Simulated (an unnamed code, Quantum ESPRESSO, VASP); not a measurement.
# One structure in several programs: Te (P1, 3 atoms in the cell)

Self-consistent single point, at a second geometry (atoms moved at random). First geometry:

```
CELL_PARAMETERS angstrom
      2.25721    -3.90959     0.00000
      2.25721     3.90959     0.00000
      0.00000     0.00000     6.00235
ATOMIC_POSITIONS crystal
  Te 0.00000 0.26300 0.66667
  Te 0.73700 0.73700 0.00000
  Te 0.26300 0.00000 0.33333
```

Second geometry:
```yaml
crystal:
  lattice:
    - [2.25721, -3.90959, 0.00000]
    - [2.25721, 3.90959, 0.00000]
    - [0.00000, 0.00000, 6.00235]
  atoms:
    - { symbol: Te, position: [0.00401, 0.26899, 0.66814] }
    - { symbol: Te, position: [0.73703, 0.73588, 0.00056] }
    - { symbol: Te, position: [0.25896, 0.99513, 0.33130] }
```

Shared settings, as the unnamed code writes them: kpoints.mp_grid.grid = 5 5 3; scf.occupations.method = fermi_dirac; scf.occupations.width = 0.05 eV. Potentials and cutoffs stand in the table.

```tsv
code	model	ΔF from the first geometry (meV/atom)	pressure (GPa)	largest force (eV/Å)	gap on the mesh (eV)	cutoff
Quantum ESPRESSO	PBE, SSSP 1.1.2 efficiency (PBE) pseudopotentials	0.2	0.13	0.271	0.949	40 Ry
VASP	PBE, VASP's PBE PAW potentials (set 64)	0.5	0.13	0.206	0.955	300 eV
unnamed code	PBE, default PAW files	0.5	0.11	0.197	0.960	default
```

Size of the force on each atom (eV/Å): Sizes of forces hide their directions.

```json
[
 {"code": "Quantum ESPRESSO", "Te1": "0.127", "Te2": "0.220", "Te3": "0.271"},
 {"code": "VASP", "Te1": "0.076", "Te2": "0.146", "Te3": "0.206"},
 {"code": "unnamed code", "Te1": "0.072", "Te2": "0.135", "Te3": "0.197"}
]
```

Gaps are read on the mesh, which is Γ-centred and misses the H point, near which trigonal tellurium has its band edges. They are therefore far larger than the true PBE gap and only compare the programs.

On the unnamed code's run: spin-orbit coupling is off.

The spread over the programs that give each value: ΔF from the first geometry within 0.3 meV/atom; pressure within 0.02 GPa; largest force within 0.074 eV/Å; gap on the mesh within 0.011 eV.

The unnamed code's pressure is given at a fixed set of plane waves, as the other plane-wave codes print theirs. In the force vectors, Quantum ESPRESSO (by 0.080) lies more than 0.08 eV/Å from the median of the plane-wave programs.

VASP's run is marked for a possible Pulay error in its stress at this cutoff; no cutoff test was made.

The starting cell has typed, rounded lattice constants, without a prior relaxation at this level. Its lattice was rescaled by a random factor within 2.5 % of one. For this run, on top of that: atoms moved at random.

Left out of this page: ABINIT, GPAW, CP2K, Elk, FLEUR and SIESTA (not drawn, or without a comparable value).

Keys are those of the unnamed code.
